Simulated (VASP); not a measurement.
# HfS2 in VASP: single point with PBE

Aim: the single point of HfS2 with PBE.

Everything below comes from runs of VASP 6.6.1. Logs are shortened: lines on timing, memory, paths and dates and some standing lists are left out, and cuts for length are marked.

## 1. The cell of the first run

The cell holds a slab with vacuum, 9 atoms: a = 3.614 Å, b = 3.614 Å, c = 52.100 Å, α = 90.00°, β = 90.00°, γ = 120.00°.

## 2. Single point, PBE

INCAR reads:

```
  ALGO = Normal
  DIPOL = 0.5 0.5 0.500
  EDIFF = 1E-7
  ENCUT = 520
  GGA = PE
  IDIPOL = 3
  ISIF = 2
  ISMEAR = 0
  LASPH = T
  LCHARG = T
  LDIPOL = T
  LELF = T
  LREAL = F
  LUSENCCL = F
  LVACPOTAV = T
  LVHAR = T
  LWAVE = F
  NBANDS = 43
  NELM = 80
  PREC = Accurate
  SIGMA = 0.01
```

KPOINTS reads:

```
k-points
0
Gamma
  6 6 1
```

POSCAR reads:

```
HfS2
1.0
    3.6143115939      0.0000000000      0.0000000000
   -1.8071557969      3.1300856575      0.0000000000
    0.0000000000      0.0000000000     52.1000000000
Hf S
3 6
Direct
    0.0000000000      0.0000000000      0.3890936916
    0.0000000000      0.0000000000      0.5000000000
    0.0000000000      0.0000000000      0.6109063084
    0.3333333333      0.6666666667      0.4169792864
    0.6666666667      0.3333333333      0.3611506974
    0.3333333333      0.6666666667      0.5278709897
    0.6666666667      0.3333333333      0.4721290103
    0.3333333333      0.6666666667      0.6388493026
    0.6666666667      0.3333333333      0.5830207136
```

Potentials or basis: VASP PAW PBE potentials, release 64 (Hf_pv, S).

Command:

```sh
> cat potpaw_PBE.64/Hf_pv/POTCAR potpaw_PBE.64/S/POTCAR > POTCAR
> mpirun -np 1 vasp_std > vasp.out
```

OUTCAR:

```text
EDIFF = 1E-7
   ENCUT = 520
   GGA = PE
   ISIF = 2
   ISMEAR = 0
   LASPH = T
   LREAL = F
   NELM = 80
   PREC = Accurate

 ion  position               nearest neighbor table
   1  0.000  0.000  0.389-   4 2.54   4 2.54   4 2.54   5 2.54   5 2.54   5 2.54
   2  0.000  0.000  0.500-   6 2.54   7 2.54   6 2.54   7 2.54   7 2.54   6 2.54
   3  0.000  0.000  0.611-   9 2.54   9 2.54   9 2.54   8 2.54   8 2.54   8 2.54
   4  0.333  0.667  0.417-   1 2.54   1 2.54   1 2.54
   5  0.667  0.333  0.361-   1 2.54   1 2.54   1 2.54
   6  0.333  0.667  0.528-   2 2.54   2 2.54   2 2.54
   7  0.667  0.333  0.472-   2 2.54   2 2.54   2 2.54
   8  0.333  0.667  0.639-   3 2.54   3 2.54   3 2.54
   9  0.667  0.333  0.583-   3 2.54   3 2.54   3 2.54

  LATTYP: Found a hexagonal cell.
 ALAT       =     3.6143115939
 C/A-ratio  =    14.4149165467

  Lattice vectors:

 A1 = (   3.6143115939,   0.0000000000,   0.0000000000)
 A2 = (  -1.8071557969,   3.1300856575,   0.0000000000)
 A3 = (   0.0000000000,   0.0000000000,  52.1000000000)

Analysis of symmetry for initial positions (statically):
=====================================================================
 Subroutine PRICEL returns:
 Original cell was already a primitive cell.

 Routine SETGRP: Setting up the symmetry group for a
 hexagonal supercell.

 Subroutine GETGRP returns: Found 12 space group operations
 (whereof 12 operations were pure point group operations)
 out of a pool of 24 trial point group operations.

The static configuration has the point symmetry D_3d.

Analysis of symmetry for dynamics (positions and initial velocities):
=====================================================================
 Subroutine PRICEL returns:
 Original cell was already a primitive cell.

 Routine SETGRP: Setting up the symmetry group for a
 hexagonal supercell.

 Subroutine GETGRP returns: Found 12 space group operations
 (whereof 12 operations were pure point group operations)
 out of a pool of 24 trial point group operations.

The dynamic configuration has the point symmetry D_3d.

 Subroutine INISYM returns: Found 12 space group operations
 (whereof 12 operations are pure point group operations),
 and found     1 'primitive' translations

----------------------------------------------------------------------------------------

                                     Primitive cell

  volume of cell :     589.4128

  direct lattice vectors                    reciprocal lattice vectors
     3.614311594  0.000000000  0.000000000     0.276677861  0.159740037 -0.000000000
    -1.807155797  3.130085658  0.000000000     0.000000000  0.319480075  0.000000000
     0.000000000  0.000000000 52.100000000     0.000000000 -0.000000000  0.019193858

  length of vectors
     3.614311594  3.614311594 52.100000000     0.319480075  0.319480075  0.019193858

  position of ions in fractional coordinates (direct lattice)
     0.000000000  0.000000000  0.389093692
     0.000000000  0.000000000  0.500000000
     0.000000000  0.000000000  0.610906308
     0.333333333  0.666666667  0.416979286
     0.666666667  0.333333333  0.361150697
     0.333333333  0.666666667  0.527870990
     0.666666667  0.333333333  0.472129010
     0.333333333  0.666666667  0.638849303
     0.666666667  0.333333333  0.583020714

  ion indices of the primitive-cell ions
   primitive index   ion index
                 1           1
                 2           2
                 3           3
                 4           4
                 5           5
                 6           6
                 7           7
                 8           8
                 9           9

----------------------------------------------------------------------------------------

 KPOINTS: k-points

Automatic generation of k-mesh.
 Grid dimensions read from file:
 generate k-points for:    6    6    1

 Generating k-lattice:

  Cartesian coordinates                     Fractional coordinates (reciprocal lattice)
     0.046112977  0.026623340 -0.000000000     0.166666667  0.000000000  0.000000000
     0.000000000  0.053246679  0.000000000     0.000000000  0.166666667  0.000000000
     0.000000000 -0.000000000  0.019193858     0.000000000  0.000000000  1.000000000

  Length of vectors
     0.053246679  0.053246679  0.019193858

  Shift w.r.t. Gamma in fractional coordinates (k-lattice)
     0.000000000  0.000000000  0.000000000

 Subroutine IBZKPT returns following result:
 ===========================================

 Found      7 irreducible k-points:

 Following reciprocal coordinates:
            Coordinates               Weight
  0.000000  0.000000  0.000000      1.000000
  0.166667  0.000000  0.000000      6.000000
  0.333333  0.000000  0.000000      6.000000
  0.500000  0.000000  0.000000      3.000000
  0.166667  0.166667  0.000000      6.000000
  0.333333  0.166667  0.000000     12.000000
  0.333333  0.333333  0.000000      2.000000
   k-points           NKPTS =      7   k-points in BZ     NKDIM =      7   number of bands    NBANDS=     43
   number of dos      NEDOS =    301   number of ions     NIONS =      9
   total plane-waves  NPLWV = 307328
   dimension x,y,z NGX =    28 NGY =   28 NGZ =  392
   dimension x,y,z NGXF=    56 NGYF=   56 NGZF=  784
   ions per type =               3   6
   NGX,Y,Z   is equivalent  to a cutoff of  12.88, 12.88, 12.51 a.u.
   NGXF,Y,Z  is equivalent  to a cutoff of  25.76, 25.76, 25.02 a.u.
 SYSTEM =  unknown system
   PREC   = accura    normal or accurate (medium, high low for compatibility)
   ISTART =      0    job   : 0-new  1-cont  2-samecut
   ICHARG =      2    charge: 1-file 2-atom 10-const
   ISPIN  =      1    spin polarized calculation?
   LNONCOLLINEAR =      F non collinear calculations
   LSORBIT =      F    spin-orbit coupling
   LASPH  =      T    aspherical Exc in radial PAW
   ENCUT  =  520.0 eV  38.22 Ry    6.18 a.u.   6.72  6.72 96.87*2*pi/ulx,y,z
   NELM   =     80;   NELMIN=  2; NELMDL= -5     # of ELM steps
   EDIFF  = 0.1E-06   stopping-criterion for ELM
   LREAL  =      F    real-space projection
   EDIFFG = 0.1E-05   stopping-criterion for IOM
   NSW    =      0    number of steps for IOM
   IBRION =     -1    ionic relax: 0-MD 1-quasi-New 2-CG
   NFREE  =      0    steps in history (QN), initial steepest desc. (CG)
   ISIF   =      2    stress and relaxation
   ISYM   =      2    0-nonsym 1-usesym 2-fastsym
   POTIM  = 0.5000    time-step for ionic-motion
   TEBEG  =    0.0;   TEEND  =   0.0 temperature during run
   PSTRESS=    0.0 pullay stress
   NELECT =      66.0000    total number of electrons
   NUPDOWN=      -1.0000    fix difference up-down
   EMIN   =  10.00;   EMAX   =-10.00  energy-range for DOS
   EFERMI =   0.00;   METHOD = LEGACY
   ISMEAR =     0;   SIGMA  =   0.01  broadening in eV -4-tet -1-fermi 0-gaus
   EFERMI_NEDOS =   21; number of points for ismear=-14 and -15
   IALGO  =     38    algorithm
   IMIX   =      4    mixing-type and parameters
     AMIX     =   0.40;   BMIX     =  1.00
     AMIX_MAG =   1.60;   BMIX_MAG =  1.00
  volume/ion in A,a.u.               =      65.49       441.95
  Fermi-wavevector in a.u.,A,eV,Ry     =   0.789071  1.491129  8.471445  0.622634
  Thomas-Fermi vector in A             =   1.894140
   LORBIT       =      0    0 simple, 1 ext, 2 COOP (PROOUT), +10 PAW based schemes
   GGA     = PE    functional components
   LHFCALC =     F    Hartree Fock is set to
   AEXX    =    0.0000 exact exchange contribution
   IVDW    =     0    specifies the selected vdW correction
   LEPSILON=     F    determine dielectric tensor
   LRPA    =     F    only Hartree local field effects (RPA)
 non-spin polarized calculation
 Gauss-broadening in eV      SIGMA  =   0.01
  energy-cutoff  :      520.00
  volume of cell :      589.41
 maximum number of plane-waves:     15973
 NGX is ok and might be reduce to    28
   NGX = 13   NGY = 13   NGZ =193

 dipolmoment           0.000000      0.000000      0.000000 electrons x Angstroem

 number of electron      66.0000002 magnetization

 dipolmoment           0.000000      0.000000     -0.000000 electrons x Angstroem

 Free energy of the ion-electron system (eV)
  ---------------------------------------------------
  ext. energy  EPLUGINS =         0.00000000
  ---------------------------------------------------
  free energy    TOTEN  =       -68.62387306 eV

  energy without entropy =      -68.62387306  energy(sigma->0) =      -68.62387306

 E-fermi :  -2.9273     XC(G=0):  -3.4638

 val. band max:       -3.0690877555   @ k =   0.0000   0.0000   0.0000
 cond. band min:      -1.9481607762   @ k =   0.5000   0.0000   0.0000
 fundamental gap:      1.1209269793
 Fermi energy:        -2.9273222399

 k-point     1 :       0.0000    0.0000    0.0000
  band No.  band energies     occupation
      1     -33.7526      2.00000
      2     -33.7506      2.00000
      3     -33.7506      2.00000
      4     -33.6346      2.00000
      5     -33.6346      2.00000
      6     -33.6339      2.00000
[... 35 lines left out ...]
     42      -0.1885      0.00000
     43       2.3829      0.00000

 k-point     2 :       0.1667    0.0000    0.0000
  band No.  band energies     occupation
      1     -33.7428      2.00000
      2     -33.7408      2.00000
      3     -33.7408      2.00000
      4     -33.6855      2.00000
      5     -33.6846      2.00000
      6     -33.6846      2.00000
[... 222 lines left out ...]
 k-point     7 :       0.3333    0.3333    0.0000
  band No.  band energies     occupation
      1     -33.7733      2.00000
      2     -33.7733      2.00000
      3     -33.7723      2.00000
      4     -33.7723      2.00000
      5     -33.7720      2.00000
      6     -33.7720      2.00000
[... 35 lines left out ...]
     42       0.6570      0.00000
     43       2.7169      0.00000

------------------------ aborting loop because EDIFF is reached ----------------------------------------

 vacuum level on the upper side and lower side of the slab       (xc-potential included)        -0.099        -0.099

  FORCE on cell =-STRESS in cart. coord.  units (eV):
  Direction    XX          YY          ZZ          XY          YZ          ZX
  --------------------------------------------------------------------------------------
  -------------------------------------------------------------------------------------
  Total        2.1334434      2.1334434      1.7552713      0.0000000      0.0000000     -0.0000000
  in kB        5.7992544      5.7992544      4.7712843      0.0000000      0.0000000     -0.0000000
  external PRESSURE =       5.4565977 kB  Pullay stress =       0.0000000 kB

 VOLUME and BASIS-vectors are now :
 -----------------------------------------------------------------------------
  energy-cutoff  :      520.00
  volume of cell :      589.41
      direct lattice vectors                 reciprocal lattice vectors
     3.614311594  0.000000000  0.000000000     0.276677861  0.159740037 -0.000000000
    -1.807155797  3.130085658  0.000000000     0.000000000  0.319480075  0.000000000
     0.000000000  0.000000000 52.100000000     0.000000000 -0.000000000  0.019193858

 POSITION                                       TOTAL-FORCE (eV/Angst)
 -----------------------------------------------------------------------------------
      0.00000      0.00000     20.27178         0.000000      0.000000     -0.078382
      0.00000      0.00000     26.05000         0.000000      0.000000      0.000000
      0.00000      0.00000     31.82822         0.000000     -0.000000      0.078382
     -0.00000      2.08672     21.72462        -0.000000      0.000000     -0.095459
      1.80716      1.04336     18.81595         0.000000     -0.000000     -0.021383
     -0.00000      2.08672     27.50208        -0.000000      0.000000     -0.079413
      1.80716      1.04336     24.59792        -0.000000     -0.000000      0.079413
     -0.00000      2.08672     33.28405        -0.000000      0.000000      0.021383
      1.80716      1.04336     30.37538         0.000000     -0.000000      0.095459
 -----------------------------------------------------------------------------------
    total drift:                                0.000000     -0.000000      0.000000

  FREE ENERGIE OF THE ION-ELECTRON SYSTEM (eV)
  ---------------------------------------------------
  free  energy   TOTEN  =       -68.6238730620 eV

  energy  without entropy=      -68.6238730620  energy(sigma->0) =      -68.62387306

 vacuum level on the upper side and lower side of the slab         3.253         3.253
```

It took 95 s on 1 × NVIDIA H100 80GB with 1 thread of AMD EPYC 7R13 (Zen 3), shared host; peak memory 1.6 GiB.

Results:

- Free energy: -68.6239 eV
- Largest force: 0.095 eV/Å
- Band gap on the k mesh: 1.12 eV, indirect (least direct gap 1.96 eV)
- Ionisation potential of the upper face: 6.32 eV

Forces on the atoms (eV/Å):
```
Hf   0.000  0.000 -0.078
Hf   0.000  0.000  0.000
Hf   0.000  0.000  0.078
S    0.000  0.000 -0.095
S    0.000  0.000 -0.021
S    0.000  0.000 -0.079
S    0.000  0.000  0.079
S    0.000  0.000  0.021
S    0.000  0.000  0.095
```

Levels at points of the mesh, in eV from the valence-band top:
```csv
k point,band 31,band 32,band 33,band 34,band 35,band 36
"(0.00, 0.00, 0.00)",-0.05,0.00,0.00,2.01,2.01,2.04
"(0.50, 0.00, 0.00)",-1.09,-0.99,-0.93,1.12,1.19,1.22
```

Caveat: spin-orbit coupling is left out, which moves the levels of the heavy elements.
